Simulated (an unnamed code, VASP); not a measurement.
# TiNb7C8 (random rock-salt alloy of NbC and TiC): VASP beside the unnamed code, part 2 of 2

Wanted: the spread between two codes on one cell, functional and k mesh. Of the first pair: The structure shown is the start of the unnamed-code relaxation below; VASP solves that cell, so the two are compared at the walk's first step.

VASP 6.6.1 and the unnamed code.

So far. Step 3 (VASP: single point, PBE, start cell, pair 1): The run ends at a pressure of 3.80 GPa, with forces up to 1.2 eV/Å.

### 6. VASP: single point, PBE, relaxed cell, pair 2

Level of this step: PBE; plane waves and PAW (Nb_sv, C, Ti_sv) (VASP).

The same cell, functional, mesh and smearing now go to VASP, with its own data sets.

INCAR reads:

```
SYSTEM = TiNb7C8
PREC = Accurate
ENCUT = 600
EDIFF = 1E-06
NELM = 120
ISMEAR = 0
SIGMA = 0.025
LREAL = Auto
ALGO = Normal
GGA = PE
NBANDS = 320
LASPH = .TRUE.
LORBIT = 11
LWAVE = .FALSE.
LCHARG = .FALSE.
ISIF = 2
GGA_COMPAT = .FALSE.
KPAR = 8
```

POSCAR reads:

```
TiNb7C8
1.0
    8.9499210000      0.0008730000      0.0030200000
    0.0008730000      8.9484580000     -0.0013310000
    0.0030200000     -0.0013310000      8.9303740000
Nb C Ti
28 32 4
Direct
    0.0029700000      0.0027600000      0.0006100000
    0.0029000000      0.2473400000      0.2456800000
    0.2484700000      0.0017800000      0.2491200000
    0.2458800000      0.2468200000      0.0016100000
    0.9943800000      0.9991800000      0.4996300000
    0.9991900000      0.2510400000      0.7530100000
    0.2501400000      0.9983400000      0.7504400000
    0.2511400000      0.2569300000      0.4983800000
    0.9961900000      0.4982000000      0.9966600000
    0.9998500000      0.7526300000      0.2520800000
    0.2524600000      0.4991100000      0.2546900000
    0.2514300000      0.7532400000      0.9984900000
    0.0052100000      0.5016000000      0.5024400000
    0.2496100000      0.5021600000      0.7457300000
    0.2505500000      0.7450500000      0.5009900000
    0.4974800000      0.9976700000      0.9993000000
    0.4978300000      0.2506700000      0.2530000000
    0.7517000000      0.9986000000      0.2548500000
    0.7543300000      0.2546200000      0.9977900000
    0.5057800000      0.9990800000      0.5003100000
    0.5017600000      0.2510800000      0.7464700000
    0.7500600000      0.9994000000      0.7454800000
    0.7494200000      0.2446300000      0.5012200000
    0.5042600000      0.5028400000      0.9986500000
    0.7483500000      0.5019100000      0.2519900000
    0.7491100000      0.7468000000      0.9972800000
    0.4954700000      0.5018200000      0.5004600000
    0.7497000000      0.7550800000      0.5015300000
    0.2506400000      0.9992100000      0.9995500000
    0.2506600000      0.2506600000      0.2498400000
    0.9999900000      0.9993100000      0.2500000000
    0.9999400000      0.2507300000      0.9989500000
    0.2501600000      0.0002700000      0.5005200000
    0.2510300000      0.2500800000      0.7498900000
    0.0004500000      0.9965700000      0.7499000000
    0.0001400000      0.2506900000      0.5003200000
    0.2504800000      0.5011700000      0.9995900000
    0.2532300000      0.7502500000      0.2491000000
    0.9993700000      0.5014700000      0.2492600000
    0.0002000000      0.7498300000      0.9972000000
    0.2504100000      0.5011900000      0.5003200000
    0.2502700000      0.7506200000      0.7506400000
    0.9971100000      0.5038300000      0.7500900000
    0.0002000000      0.7502300000      0.5035000000
    0.7495100000      0.9999000000      0.9995300000
    0.7494800000      0.2512600000      0.2488500000
    0.5002300000      0.9967300000      0.2488600000
    0.5007200000      0.2503500000      0.9992600000
    0.7499200000      0.9994300000      0.5004100000
    0.7500100000      0.2540300000      0.7502900000
    0.4998400000      0.9969800000      0.7507400000
    0.5003200000      0.2504900000      0.5000900000
    0.7497900000      0.5011700000      0.9960900000
    0.7473100000      0.7493500000      0.2485000000
    0.5010600000      0.5040300000      0.2483800000
    0.5002000000      0.7503500000      0.9991800000
    0.7505600000      0.5003900000      0.5020100000
    0.7498400000      0.7476300000      0.7507400000
    0.5031900000      0.5036600000      0.7508200000
    0.5002400000      0.7503800000      0.5004600000
    0.9994400000      0.7493100000      0.7480000000
    0.5007400000      0.7499100000      0.2511100000
    0.5007500000      0.7496600000      0.7486200000
    0.7508800000      0.5019700000      0.7474500000
```

KPOINTS reads:

```
Automatic mesh
0
Gamma
2 2 2
0 0 0
```

Potentials, in the order of the species: Nb_sv, C and Ti_sv (PBE family, release 64).

Command:

```sh
> mpirun -np 8 vasp_std
```

Output:

```text
[banner, memory and clock lines left out]
running    8 mpi-ranks, on    1 nodes
[...]
[... a notice as in an earlier step ...]

 LDA part: xc-table for (Slater+PW92), standard interpolation
 POSCAR, INCAR and KPOINTS ok, starting setup
[...]
entering main loop
       N       E                     dE             d eps       ncg     rms          rms(c)
DAV:   1     0.841821562973E+04    0.84182E+04   -0.30019E+05  5120   0.203E+03
DAV:   2     0.417593469429E+03   -0.80006E+04   -0.77585E+04  5336   0.800E+02
DAV:   3    -0.662461908316E+03   -0.10801E+04   -0.10306E+04  7656   0.223E+02
DAV:   4    -0.769823317176E+03   -0.10736E+03   -0.10522E+03  7688   0.696E+01
[...]
DAV:  17    -0.649143061864E+03   -0.19411E-04   -0.17342E-04  7632   0.373E-02    0.200E-02
DAV:  18    -0.649143056561E+03    0.53025E-05   -0.36392E-05  7720   0.186E-02    0.926E-03
DAV:  19    -0.649143056518E+03    0.42754E-07   -0.83581E-06  6072   0.872E-03
   1 F= -.64914306E+03 E0= -.64914229E+03  d E =-.154090E-02
```

From OUTCAR (step 6):

```text
  Total       -2.2197234     -2.2529502     -2.3044732      0.0204864     -0.0236575     -0.0171612
  in kB       -4.9724733     -5.0469057     -5.1623239      0.0458923     -0.0529960     -0.0384434
  external PRESSURE =      -5.0605676 kB  Pullay stress =       0.0000000 kB

 POSITION                                       TOTAL-FORCE (eV/Angst)
 -----------------------------------------------------------------------------------
      0.02659      0.02470      0.00545         0.006115     -0.003707      0.005417
      0.02691      2.21299      2.19369         0.001655     -0.005737      0.003020
      2.22454      0.01581      2.22548        -0.002540     -0.000792      0.005774
      2.20083      2.20887      0.01479        -0.000419     -0.007838      0.002330
      8.90200      8.94132      4.46356        -0.003354      0.001173     -0.003644
      8.94516      2.24629      6.72734        -0.001125     -0.001357     -0.001627
      2.24187      8.93282      6.70114        -0.000233      0.003227     -0.008482
      2.24941      2.29868      4.45114         0.001525      0.005185     -0.003674
      8.91927      4.45766      8.90289        -0.005029      0.002427     -0.002346
      8.95000      6.73542      2.25319        -0.001245      0.001713      0.003968
      2.26070      4.46615      2.27458         0.001520     -0.001087      0.004881
      2.25395      6.73923      8.91665        -0.003263      0.007116     -0.000512
      0.04858      4.48788      4.48633         0.004913     -0.000758      0.000770
      2.23668      4.49278      6.65973        -0.001182     -0.003252     -0.004863
[...]
-----------------------------------------------------------------------------------
    total drift:                                0.004919      0.012461     -0.003527

  FREE ENERGIE OF THE ION-ELECTRON SYSTEM (eV)
  ---------------------------------------------------
  free  energy   TOTEN  =      -649.1430565184 eV

  energy  without entropy=     -649.1415156205  energy(sigma->0) =     -649.14228607

[... 1 further part left out ...]
```

The run ends at a pressure of -0.51 GPa, with forces up to 0.026 eV/Å.

### 7. Comparison

What differs besides the data sets and the points named for the pairs above, as far as they apply: the unnamed code takes its cutoff from its data sets, VASP runs at 600 eV. Total energies have different zeros and are not compared.

The two programs side by side:

| quantity | unnamed code | VASP | difference |
| --- | --- | --- | --- |
| pressure (GPa) | -0.01 | -0.51 | +0.49 |

The largest component of a force difference here is 20 meV/Å.

### 8. Results

```
r.m.s. force difference (single point, PBE, start cell, pair 1)  : 2.0 % of the r.m.s. force
difference in pressure (single point, PBE, relaxed cell, pair 2) : 0.49 GPa
```

In words: The r.m.s. force difference is 2.0 % of the r.m.s. force (single point, PBE, start cell, pair 1), within the 3 % picked in this series as the mark of a large difference. Such differences can come from data sets, numerical settings and the points named under the comparisons, not from the functional's error against experiment.

[Lines on the potential files, build, host, timing and source positions are cut from VASP's logs without a mark.]

[Logs are printed without paths, hosts, clocks, repeated set-up lines and the standing remarks that a program may print on its own settings, such as how far it seeks lower states.]

[Hosts, paths, dates, database ids (printed as entryN), source tags and the programs' standing remarks are cut or masked in the printed files.]

[VASP runs that did not converge can be left out without a line of their own.]
